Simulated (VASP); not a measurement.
Calculation: PBE GGA, VASP's PBE PAW potentials (set 64) (plane waves; VASP).

Input for VASP

### POSCAR
```
Ag atom
1
   12.0000000000     0.0000000000     0.0000000000
    0.0000000000    12.5000000000     0.0000000000
    0.0000000000     0.0000000000    13.0000000000
Ag
1
Direct
  0.0000000000   0.0000000000   0.0000000000
```

INCAR:
```
! general
SYSTEM  = Ag atom
PREC    = Normal
ENCUT   = 520
LREAL   = .FALSE.
LASPH   = .TRUE.
ISYM    = 0

! electronic loop
EDIFF   = 1E-6
NELM    = 100
ALGO    = Normal
LMAXMIX = 4

! smearing
ISMEAR  = 0
SIGMA   = 0.01

! functional
GGA     = PE

! spin
ISPIN   = 2
MAGMOM  = 1
NUPDOWN = 1

! output
LWAVE   = .TRUE.
LCHARG  = .FALSE.
LORBIT  = 10
```

KPOINTS:
```
Automatic mesh
0
Gamma
1 1 1
0 0 0
```

POTCAR, in this order: Ag (PBE.64 set). Program: vasp_gam.

Output

**OUTCAR**
```
 ion  position               nearest neighbor table
   1  0.000  0.000  0.000-
 Subroutine IBZKPT returns following result:
 Found      1 irreducible k-points:

 Following reciprocal coordinates:
            Coordinates               Weight
  0.000000  0.000000  0.000000      1.000000
   k-points           NKPTS =      1   k-points in BZ     NKDIM =      1   number of bands    NBANDS=     10
   number of dos      NEDOS =    301   number of ions     NIONS =      1
   total plane-waves  NPLWV = 392000
   dimension x,y,z NGX =    70 NGY =   70 NGZ =   80
   dimension x,y,z NGXF=   140 NGYF=  140 NGZF=  160
   ions per type =               1
   PREC   = normal    normal or accurate (medium, high low for compatibility)
   ISTART =      0    job   : 0-new  1-cont  2-samecut
   ICHARG =      2    charge: 1-file 2-atom 10-const
   ISPIN  =      2    spin polarized calculation?
   LNONCOLLINEAR =      F non collinear calculations
   LSORBIT =      F    spin-orbit coupling
   INIWAV =      1    electr: 0-lowe 1-rand  2-diag
   ENCUT  =  520.0 eV  38.22 Ry    6.18 a.u.  22.31 23.24 24.17*2*pi/ulx,y,z
   NELM   =    100;   NELMIN=  2; NELMDL= -5     # of ELM steps
   EDIFF  = 0.1E-05   stopping-criterion for ELM
   LREAL  =      F    real-space projection
   NLSPLINE    = F    spline interpolate recip. space projectors
   LMAXMIX     =    4 max onsite mixed and CHGCAR
   VOSKOWN=      0    Vosko Wilk Nusair interpolation
   EDIFFG = 0.1E-04   stopping-criterion for IOM
   NSW    =      0    number of steps for IOM
   NBLOCK =      1;   KBLOCK =      1    inner block; outer block
   IBRION =     -1    ionic relax: 0-MD 1-quasi-New 2-CG
   NFREE  =      0    steps in history (QN), initial steepest desc. (CG)
   ISIF   =      2    stress and relaxation
   ISYM   =      0    0-nonsym 1-usesym 2-fastsym
   TEIN   =    0.0    initial temperature
   TEBEG  =    0.0;   TEEND  =   0.0 temperature during run
   SMASS  =  -3.00    Nose mass-parameter (am)
   PSTRESS=    0.0 pullay stress
   NELECT =      11.0000    total number of electrons
   EFERMI =   0.00;   METHOD = LEGACY
   ISMEAR =     0;   SIGMA  =   0.01  broadening in eV -4-tet -1-fermi 0-gaus
   IALGO  =     38    algorithm
   LDIAG  =      T    sub-space diagonalisation (order eigenvalues)
   IMIX   =      4    mixing-type and parameters
     AMIX     =   0.40;   BMIX     =  1.00
     AMIX_MAG =   1.60;   BMIX_MAG =  1.00
     AMIN     =   0.10
   GGA     = PE    functional components
   VOSKOWN =     0    Vosko Wilk Nusair interpolation
   LHFCALC =     F    Hartree Fock is set to
   LHFONE  =     F    Hartree Fock one center treatment
   AEXX    =    0.0000 exact exchange contribution
   IVDW    =     0    specifies the selected vdW correction
   LEPSILON=     F    determine dielectric tensor
   LRPA    =     F    only Hartree local field effects (RPA)
  energy-cutoff  :      520.00
  volume of cell :     1950.00
      direct lattice vectors                 reciprocal lattice vectors
    12.000000000  0.000000000  0.000000000     0.083333333  0.000000000  0.000000000
     0.000000000 12.500000000  0.000000000     0.000000000  0.080000000  0.000000000
     0.000000000  0.000000000 13.000000000     0.000000000  0.000000000  0.076923077
 k-point     1 :   0.0000 0.0000 0.0000  plane waves:   26244
 maximum number of plane-waves:     26244
```

File OSZICAR:
```
       N       E                     dE             d eps       ncg     rms          rms(c)
DAV:   1     0.806419080051E+02    0.80642E+02   -0.15458E+03    40   0.518E+02
DAV:   2     0.261886385104E+02   -0.54453E+02   -0.53712E+02    76   0.427E+01
DAV:   3     0.171283514983E+01   -0.24476E+02   -0.24464E+02    80   0.486E+01
DAV:   4     0.500112994087E-02   -0.17078E+01   -0.17071E+01    40   0.167E+01
DAV:   5    -0.779643991336E-02   -0.12798E-01   -0.12798E-01    40   0.150E+00    0.440E+00
DAV:   6    -0.111058801266E+00   -0.10326E+00   -0.44442E-01    40   0.516E+00    0.159E+00
DAV:   7    -0.155219831354E+00   -0.44161E-01   -0.47615E-02    40   0.141E+00    0.503E-01
DAV:   8    -0.172347826154E+00   -0.17128E-01   -0.33765E-03    40   0.256E-01    0.515E-02
DAV:   9    -0.185703373108E+00   -0.13356E-01   -0.23392E-03    40   0.200E-01    0.280E-02
DAV:  10    -0.193577173533E+00   -0.78738E-02   -0.35200E-04    40   0.111E-01    0.133E-02
DAV:  11    -0.196543777231E+00   -0.29666E-02   -0.13183E-04    40   0.586E-02    0.860E-03
DAV:  12    -0.198122946246E+00   -0.15792E-02   -0.57865E-05    40   0.293E-02    0.352E-03
DAV:  13    -0.198934365658E+00   -0.81142E-03   -0.13537E-05    40   0.148E-02    0.104E-03
DAV:  14    -0.199047850900E+00   -0.11349E-03   -0.25695E-06    40   0.656E-03    0.660E-04
DAV:  15    -0.199042303446E+00    0.55475E-05   -0.12922E-06    40   0.507E-03    0.387E-04
DAV:  16    -0.199059051282E+00   -0.16748E-04   -0.47473E-07    40   0.340E-03    0.262E-04
DAV:  17    -0.199055695286E+00    0.33560E-05   -0.30054E-07    40   0.224E-03    0.229E-04
DAV:  18    -0.199065967348E+00   -0.10272E-04   -0.10796E-07    40   0.145E-03    0.133E-04
DAV:  19    -0.199071066477E+00   -0.50991E-05   -0.35936E-08    40   0.959E-04    0.477E-05
DAV:  20    -0.199074303110E+00   -0.32366E-05   -0.25836E-08    40   0.552E-04    0.307E-05
DAV:  21    -0.199074517113E+00   -0.21400E-06   -0.16659E-08    40   0.379E-04
   1 F= -.19907452E+00 E0= -.19907452E+00  d E =-.119644E-13  mag=     1.0000
```

File OUTCAR:
```
------------------------ aborting loop because EDIFF is reached ----------------------------------------
  FORCE on cell =-STRESS in cart. coord.  units (eV):
  Direction    XX          YY          ZZ          XY          YZ          ZX
  --------------------------------------------------------------------------------------
  Total       -0.0121168     -0.0081476     -0.0101136     -0.0000000      0.0000001      0.0000000
  in kB       -0.0099555     -0.0066943     -0.0083097     -0.0000000      0.0000001      0.0000000
  external PRESSURE =      -0.0083198 kB  Pullay stress =       0.0000000 kB
  volume of cell :     1950.00
      direct lattice vectors                 reciprocal lattice vectors
    12.000000000  0.000000000  0.000000000     0.083333333  0.000000000  0.000000000
     0.000000000 12.500000000  0.000000000     0.000000000  0.080000000  0.000000000
     0.000000000  0.000000000 13.000000000     0.000000000  0.000000000  0.076923077
 POSITION                                       TOTAL-FORCE (eV/Angst)
 -----------------------------------------------------------------------------------
      0.00000      0.00000      0.00000         0.000000     -0.000000      0.000000
 -----------------------------------------------------------------------------------
    total drift:                                0.000000     -0.000000      0.000000
  FREE ENERGIE OF THE ION-ELECTRON SYSTEM (eV)
  ---------------------------------------------------
  free  energy   TOTEN  =        -0.1990745171 eV

  energy  without entropy=       -0.1990745171  energy(sigma->0) =       -0.19907452

 total charge

# of ion       s       p       d       tot
------------------------------------------
    1        0.367   0.000   9.339   9.706

 magnetization (x)

# of ion       s       p       d       tot
------------------------------------------
    1        0.367   0.000  -0.023   0.344
```
(Selected blocks of OUTCAR.)

The atom has a full 4d shell and one unpaired 5s electron, silver's ground configuration.

The cell is a free atom in a box.
